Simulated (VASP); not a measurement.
Data:

```
CELL_PARAMETERS angstrom
      0.00000     3.16575     3.16575
      3.16575     0.00000     3.16575
      3.16575     3.16575     0.00000
ATOMIC_POSITIONS crystal
  Hg 0.00000 0.00000 0.00000
  Se 0.25000 0.25000 0.25000
```

Computed with PBE GGA, VASP's PBE PAW potentials (set 64) (plane waves; VASP). Run with 520 eV cut-off, 10×10×10 Γ-centred mesh, first-order Methfessel-Paxton smearing of 0.10 eV, potentials Hg Se.

**Question.** Give the stress tensor in GPa (positive for a compressed cell).

**Answer.** 
```
-1.17   0.00   0.00
 0.00  -1.17   0.00
 0.00   0.00  -1.17
```
The pressure is its mean diagonal, -1.17 GPa.

The compound is HgSe in the zinc blende structure. This cell is one point of a volume scan, at 1.03 of the reference volume.
